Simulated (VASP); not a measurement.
# C: binding between layers

C, P6_3/mmc (no. 194), 4 atoms in the cell. Rev-vdW-DF2; PAW potentials C (PBE set).

## Input

INCAR:
```
SYSTEM = C
PREC     = Accurate       ! precision mode
ENCUT    = 520            ! plane-wave cutoff, eV
EDIFF    = 1E-6           ! SCF threshold, eV
ISMEAR   = 0              ! smearing method
SIGMA    = 0.02           ! smearing width, eV
LREAL    = .False.        ! projectors in reciprocal space
LASPH    = .True.         ! aspherical terms in the spheres
GGA_COMPAT= .False.      
ALGO     = Normal         ! electronic algorithm
NELM     = 150            ! most SCF steps
ISIF     = 2              ! what is computed and relaxed
LWAVE    = .False.        ! write WAVECAR
LCHARG   = .False.        ! write CHGCAR
GGA      = MK             ! functional
PARAM1   = 0.1234568    
PARAM2   = 0.7114       
ZAB_VDW  = -1.8867      
LUSE_VDW = .True.       
AGGAC    = 0.0          
KPAR     = 4             
```

KPOINTS.step1:
```
k-points
0
Gamma
  8 8 4
```

KPOINTS.step3:
```
k-points
0
Gamma
  8 8 3
```

KPOINTS.step8:
```
k-points
0
Gamma
  8 8 2
```

KPOINTS.step9:
```
k-points
0
Gamma
  8 8 1
```

POSCAR.step1:
```
C
1.0
    2.4610000000      0.0000000000      0.0000000000
   -1.2305000000      2.1312885187      0.0000000000
    0.0000000000      0.0000000000      6.1080000000
C
4
Direct
    0.0000000000      0.0000000000      0.2745579570
    0.0000000000      0.0000000000      0.7745579570
    0.3333333330      0.6666666670      0.2745579570
    0.6666666670      0.3333333330      0.7745579570
```

POSCAR.step2:
```
C
1.0
    2.4610000000      0.0000000000      0.0000000000
   -1.2305000000      2.1312885187      0.0000000000
    0.0000000000      0.0000000000      6.4080000000
C
4
Direct
    0.0000000000      0.0000000000      0.2617041200
    0.0000000000      0.0000000000      0.7617041200
    0.3333333330      0.6666666670      0.2617041200
    0.6666666670      0.3333333330      0.7617041200
```

POSCAR.step3:
```
C
1.0
    2.4610000000      0.0000000000      0.0000000000
   -1.2305000000      2.1312885187      0.0000000000
    0.0000000000      0.0000000000      6.7080000000
C
4
Direct
    0.0000000000      0.0000000000      0.2500000000
    0.0000000000      0.0000000000      0.7500000000
    0.3333333330      0.6666666670      0.2500000000
    0.6666666670      0.3333333330      0.7500000000
```

POSCAR.step4:
```
C
1.0
    2.4610000000      0.0000000000      0.0000000000
   -1.2305000000      2.1312885187      0.0000000000
    0.0000000000      0.0000000000      7.0080000000
C
4
Direct
    0.0000000000      0.0000000000      0.2392979450
    0.0000000000      0.0000000000      0.7392979450
    0.3333333330      0.6666666670      0.2392979450
    0.6666666670      0.3333333330      0.7392979450
```

POSCAR.step5:
```
C
1.0
    2.4610000000      0.0000000000      0.0000000000
   -1.2305000000      2.1312885187      0.0000000000
    0.0000000000      0.0000000000      7.3080000000
C
4
Direct
    0.0000000000      0.0000000000      0.2294745480
    0.0000000000      0.0000000000      0.7294745480
    0.3333333330      0.6666666670      0.2294745480
    0.6666666670      0.3333333330      0.7294745480
```

POSCAR.step6:
```
C
1.0
    2.4610000000      0.0000000000      0.0000000000
   -1.2305000000      2.1312885187      0.0000000000
    0.0000000000      0.0000000000      7.9080000000
C
4
Direct
    0.0000000000      0.0000000000      0.2120637330
    0.0000000000      0.0000000000      0.7120637330
    0.3333333330      0.6666666670      0.2120637330
    0.6666666670      0.3333333330      0.7120637330
```

POSCAR.step7:
```
C
1.0
    2.4610000000      0.0000000000      0.0000000000
   -1.2305000000      2.1312885187      0.0000000000
    0.0000000000      0.0000000000      9.1080000000
C
4
Direct
    0.0000000000      0.0000000000      0.1841238470
    0.0000000000      0.0000000000      0.6841238470
    0.3333333330      0.6666666670      0.1841238470
    0.6666666670      0.3333333330      0.6841238470
```

POSCAR.step8:
```
C
1.0
    2.4610000000      0.0000000000      0.0000000000
   -1.2305000000      2.1312885187      0.0000000000
    0.0000000000      0.0000000000     12.7080000000
C
4
Direct
    0.0000000000      0.0000000000      0.1319641170
    0.0000000000      0.0000000000      0.6319641170
    0.3333333330      0.6666666670      0.1319641170
    0.6666666670      0.3333333330      0.6319641170
```

POSCAR.step9:
```
C
1.0
    2.4610000000      0.0000000000      0.0000000000
   -1.2305000000      2.1312885187      0.0000000000
    0.0000000000      0.0000000000     22.7080000000
C
4
Direct
    0.0000000000      0.0000000000      0.0738506250
    0.0000000000      0.0000000000      0.5738506250
    0.3333333330      0.6666666670      0.0738506250
    0.6666666670      0.3333333330      0.5738506250
```

Commands (each step's output is kept before the next begins):
```
cat potpaw_PBE.64/C/POTCAR > POTCAR
cp KPOINTS.step1 KPOINTS
cp POSCAR.step1 POSCAR
mpirun -np 4 vasp_std > vasp.out
rm WAVECAR CHG
cp POSCAR.step2 POSCAR
mpirun -np 4 vasp_std > vasp.out
rm WAVECAR CHG
cp KPOINTS.step3 KPOINTS
cp POSCAR.step3 POSCAR
mpirun -np 4 vasp_std > vasp.out
rm WAVECAR CHG
cp POSCAR.step4 POSCAR
mpirun -np 4 vasp_std > vasp.out
rm WAVECAR CHG
cp POSCAR.step5 POSCAR
mpirun -np 4 vasp_std > vasp.out
rm WAVECAR CHG
cp POSCAR.step6 POSCAR
mpirun -np 4 vasp_std > vasp.out
rm WAVECAR CHG
cp POSCAR.step7 POSCAR
mpirun -np 4 vasp_std > vasp.out
rm WAVECAR CHG
cp KPOINTS.step8 KPOINTS
cp POSCAR.step8 POSCAR
mpirun -np 4 vasp_std > vasp.out
rm WAVECAR CHG
cp KPOINTS.step9 KPOINTS
cp POSCAR.step9 POSCAR
mpirun -np 4 vasp_std > vasp.out
```

## Result

- Binding energy, rigid layers (meV/Å²): 23
- Best gap between layers (Å): 3.3

Rigid layers pulled apart:

| Gap (Å) | Energy (meV/Å² a gap) |
|---|---|
| 3.05 | -19.91 |
| 3.20 | -22.73 |
| 3.35 | -23.02 |
| 3.50 | -21.90 |
| 3.65 | -20.07 |
| 3.95 | -15.79 |
| 4.55 | -8.68 |
| 6.35 | -1.23 |
| 11.35 | 0.00 |

VASP 6.6.1 took 291 s on 4 cores (Intel Xeon Platinum 8559C (Emerald Rapids)), a shared host.
